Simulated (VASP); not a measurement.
# SOF₂, harmonic vibrations of a molecule: which settings are enough?

SOF₂, molecule in box, 4 atoms in the cell. PBE, harmonic vibrations; PAW potentials O, S, F (PBE set). VASP 6.6.1.

Wanted: frequencies followed through the series within 10 cm⁻¹; zero-point energy within 0.003 eV.

Frequencies followed through the series: the series on displacements ran at EDIFF 1e-05, whose force noise it holds too.

The series start from Force threshold of the relaxation (eV/Å): -0.005; Electronic threshold EDIFF (eV): 1e-7; Cutoff ENCUT (eV): 400; Displacements per direction (NFREE): 2; Displacement POTIM (Å): 0.015; Method: IBRION 5; Precision mode and projectors: Accurate. Each series keeps the choices made before it, and each single choice may use up half of a tolerance. Times cover all steps of a run.

## Force threshold of the relaxation (eV/Å)

| Force threshold of the relaxation (eV/Å) | Frequencies followed through the series, largest deviation (cm⁻¹) | Zero-point energy (eV) | Time (s) |
|---|---|---|---|
| -0.05 | 5 | 0.2376 | 310 |
| -0.02 | 0 | 0.2374 | 326 |
| -0.01 | 0 | 0.2374 | 338 |
| -0.005 | 0 | 0.2374 | 345 |
| -0.002 (reference) | 0 | 0.2374 | 361 |

Chosen: -0.05, the loosest value from which every tighter one stays within half of the tolerance.

## Electronic threshold EDIFF (eV)

| Electronic threshold EDIFF (eV) | Frequencies followed through the series, largest deviation (cm⁻¹) | Zero-point energy (eV) | Time (s) |
|---|---|---|---|
| 0.0001 | 11 | 0.2373 | 153 |
| 1e-5 | 1 | 0.2375 | 202 |
| 1e-6 | 0 | 0.2376 | 273 |
| 1e-7 | 0 | 0.2376 | 310 |
| 1e-8 (reference) | 0 | 0.2376 | 330 |

Chosen: 1e-5.

## Cutoff ENCUT (eV)

| Cutoff ENCUT (eV) | Frequencies followed through the series, largest deviation (cm⁻¹) | Zero-point energy (eV) |
|---|---|---|
| 350 | 21 | 0.2426 |
| 400 | 6 | 0.2375 |
| 450 | 1 | 0.2371 |
| 500 | 1 | 0.2370 |
| 550 | 1 | 0.2371 |
| 600 (reference) | 0 | 0.2372 |

Chosen: 450.

## Displacements per direction (NFREE)

| Displacements per direction (NFREE) | Frequencies followed through the series, largest deviation (cm⁻¹) | Zero-point energy (eV) |
|---|---|---|
| 1 | 5 | 0.2371 |
| 2 | 4 | 0.2371 |
| 4 (reference) | 0 | 0.2375 |

Chosen: 1.

## Displacement POTIM (Å)

| Displacement POTIM (Å) | Frequencies followed through the series, largest deviation (cm⁻¹) | Zero-point energy (eV) |
|---|---|---|
| 0.015 | 0 | 0.2371 |
| 0.005 | 18 | 0.2367 |
| 0.03 | 2 | 0.2367 |
| 0.06 | 6 | 0.2363 |

Chosen: 0.015.

## Method

| Method | Frequencies followed through the series, largest deviation (cm⁻¹) | Zero-point energy (eV) |
|---|---|---|
| IBRION 5 | 0 | 0.2371 |
| IBRION 6 | 0 | 0.2371 |
| IBRION 7 (perturbation theory) | 4 | 0.2373 |
| IBRION 8 (perturbation theory, symmetry) | 4 | 0.2373 |

Chosen: IBRION 5.

## Precision mode and projectors

| Precision mode and projectors | Frequencies followed through the series, largest deviation (cm⁻¹) | Zero-point energy (eV) |
|---|---|---|
| Accurate | 0 | 0.2371 |
| Normal | 4 | 0.2364 |
| Normal, LREAL Auto | 4 | 0.2367 |

Chosen: Normal; it ran faster than the first row here, though the host's load varied.

## All choices together

| Input | Frequencies followed through the series, largest deviation (cm⁻¹) | Zero-point energy (eV) |
|---|---|---|
| EDIFF, PREC and one displacement a direction left to chance (naive) | 5 | 0.2369 |
| chosen settings | 5 | 0.2364 |
| reference settings throughout | 0 | 0.2372 |

The tolerance is met.

Values of the reference run: Frequencies followed through the series: 1256, 735.2, 668.4, 478.2, 362.6, 326.5 cm⁻¹.

## The input

INCAR.step1:
```
SYSTEM = SOF2
  PREC = Normal
  ENCUT = 450
  EDIFF = 1E-8
  ISMEAR = 0
  SIGMA = 0.01
  ISYM = 0
  LREAL = .FALSE.
  LASPH = .TRUE.
  NELM = 100
  ALGO = Normal
  LWAVE = .FALSE.
  LCHARG = .FALSE.
  IBRION = 2
  NSW = 150
  ISIF = 2
  EDIFFG = -0.05
  POTIM = 0.5
```

INCAR.step2, as INCAR.step1 but for:
```
- EDIFF = 1E-8
- IBRION = 2
- NSW = 150
- ISIF = 2
- EDIFFG = -0.05
- POTIM = 0.5
+ EDIFF = 1E-5
+ IBRION = 5
+ NFREE = 1
+ POTIM = 0.015
+ NSW = 1
```

KPOINTS:
```
k-points
0
Gamma
  1 1 1
```

POSCAR.step1:
```
SOF2
1.0
   12.0000000000      0.0000000000      0.0000000000
    0.0000000000     11.0000000000      0.0000000000
    0.0000000000      0.0000000000     12.0000000000
O S F
1 1 2
Direct
    0.5867833300      0.4916181800      0.4077958300
    0.4964750000      0.4468181800      0.4721375000
    0.4153833300      0.5586727300      0.4926458300
    0.5376916700      0.4451454500      0.5978708300
```

Commands (each step's output is kept before the next begins):
```
cat potpaw_PBE.64/O/POTCAR potpaw_PBE.64/S/POTCAR potpaw_PBE.64/F/POTCAR > POTCAR
cp INCAR.step1 INCAR
cp POSCAR.step1 POSCAR
mpirun -np 4 vasp_gam > vasp.out
cp CONTCAR POSCAR
cp INCAR.step2 INCAR
mpirun -np 4 vasp_gam > vasp.out
```

The naive input happens to agree within the tolerance here, in 170 s.

The chosen input took VASP 6.6.1 76 s on 4 cores (Intel Xeon 6975P-C (Granite Rapids)), a shared host.
